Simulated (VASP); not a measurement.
Calculation: PBEsol GGA, VASP's PBE PAW potentials (set 64) (plane waves; VASP 6.6.1).

VASP ran on this input.

POSCAR:
```
Ga4As3Sb
11.5574470
  0.0000000000   0.2497895413   0.2497895413
  0.2497895413   0.0000000000   0.2497895413
  0.9999999954   0.9999999954  -0.0008418303
Ga Sb As
4 1 3
Cartesian
  0.9919791418   0.9919791418   0.0071790233
  0.5072183890   0.5072183890   0.4919397761
  0.7522741114   0.7522741114   0.4966735949
  0.7476647890   0.7476647890   0.0017038348
  0.1255852115   0.1255852115   0.1242043298
  0.3797819301   0.3797819301   0.1197971524
  0.6248965450   0.6248965450   0.1244720787
  0.8699684864   0.8699684864   0.1291896787
```

KPOINTS:
```
k-points along high-symmetry lines
12
Line-mode
Reciprocal
  0.000000   0.000000   0.000000 ! GAMMA
  0.000000   0.000000  -0.500000 ! T

  0.000000   0.000000  -0.500000 ! T
 -0.328125   0.328125  -0.500000 ! H_2

 -0.343750   0.328125  -0.187500 ! H_0
  0.000000   0.500000   0.500000 ! L

  0.000000   0.500000   0.500000 ! L
  0.000000   0.000000   0.000000 ! GAMMA

  0.000000   0.000000   0.000000 ! GAMMA
 -0.335938   0.335938   0.000000 ! S_0

 -0.335938   0.328125  -0.343750 ! S_2
 -0.500000   0.000000  -1.000000 ! F

 -0.500000   0.000000  -1.000000 ! F
  0.000000   0.000000   0.000000 ! GAMMA
```

INCAR:
```
ALGO  =  Normal
EDIFF  =  1E-7
ENCUT  =  400
GGA  =  PS
ICHARG  =  11
ISMEAR  =  0
LASPH  =  .True.
LCHARG  =  .False.
LMAXMIX  =  4
LORBIT  =  11
LREAL  =  .False.
LWAVE  =  .False.
NELM  =  100
PREC  =  Accurate
SIGMA  =  0.05
SYSTEM  =  Ga4As3Sb
```

POTCAR, in this order: Ga_d Sb As (PBE.64 set). Program: vasp_std. Read from the step before: CHGCAR.

Output of the run:

File OSZICAR:
```
       N       E                     dE             d eps       ncg     rms          rms(c)
DAV:   1     0.558934662174E+03    0.55893E+03   -0.28742E+04  7487   0.201E+03
DAV:   2     0.583274876469E+02   -0.50061E+03   -0.48868E+03  7811   0.512E+02
DAV:   3    -0.236353104088E+02   -0.81963E+02   -0.79445E+02  8486   0.155E+02
DAV:   4    -0.286013501956E+02   -0.49660E+01   -0.49053E+01  8864   0.390E+01
DAV:   5    -0.287561645595E+02   -0.15481E+00   -0.15408E+00  9008   0.643E+00
DAV:   6    -0.287622731772E+02   -0.61086E-02   -0.61062E-02 10873   0.129E+00
DAV:   7    -0.287623387300E+02   -0.65553E-04   -0.65537E-04  9409   0.130E-01
DAV:   8    -0.287623405399E+02   -0.18099E-05   -0.18098E-05 10830   0.235E-02
DAV:   9    -0.287623405649E+02   -0.24953E-07   -0.24939E-07  6709   0.245E-03
   1 F= -.28762341E+02 E0= -.28757851E+02  d E =-.898009E-02
```

OUTCAR:
```
 val. band max:        4.4972657142   @ k =   0.0000   0.0000   0.0000

 cond. band min:       4.5287271336   @ k =   0.0000   0.0000  -0.2273



 k-point     1 :       0.0000    0.0000    0.0000
  band No.  band energies     occupation
      1     -10.9070      2.00000
      2     -10.8762      2.00000
      3     -10.8546      2.00000
      4     -10.8546      2.00000
      5     -10.8445      2.00000
      6     -10.8226      2.00000
      7     -10.8226      2.00000
      8     -10.8090      2.00000
      9     -10.8090      2.00000
     10     -10.7966      2.00000
     11     -10.7966      2.00000
     12     -10.7593      2.00000
     13     -10.7593      2.00000
     14     -10.7486      2.00000
     15     -10.7486      2.00000
     16     -10.5854      2.00000
     17     -10.5438      2.00000
     18     -10.5438      2.00000
     19     -10.4856      2.00000
     20     -10.4856      2.00000
     21      -8.4971      2.00000
     22      -7.9429      2.00000
     23      -7.4834      2.00000
     24      -6.4232      2.00000
     25      -2.5321      2.00000
     26      -0.1485      2.00000
     27      -0.0340      2.00000
     28       2.7474      2.00000
     29       2.7474      2.00000
     30       3.1093      2.00000
     31       3.1094      2.00000
     32       3.4811      2.00000
     33       3.4811      2.00000
     34       3.9890      2.00000
     35       4.0893      2.00000
     36       4.4972      1.13201
     37       4.4973      1.13077
     38       4.6114      0.00218
     39       4.9020      0.00000
     40       6.2431      0.00000
     41       7.4974      0.00000
     42       7.4975      0.00000
     43       7.5171      0.00000

 k-point     2 :       0.0000    0.0000   -0.0455
  band No.  band energies     occupation
      1     -10.9070      2.00000
      2     -10.8762      2.00000
      3     -10.8546      2.00000
      4     -10.8546      2.00000
      5     -10.8445      2.00000
      6     -10.8226      2.00000
...
```

The band edges printed at the top of OUTCAR don't bound a real gap: the 72 electrons would fill 36 bands, but bands 36 and 37 touch at Γ and are both partly filled, so the gap is zero at this level. The density is held fixed in this step, so its total energy and stress have no physical meaning. Unless said otherwise, spin-orbit coupling is left out, though it shifts the bands of the heavy elements here.

The structure was generated: Ga4As3Sb was put into an ordered model structure (R3m), which need not be its known phase. It was relaxed first.
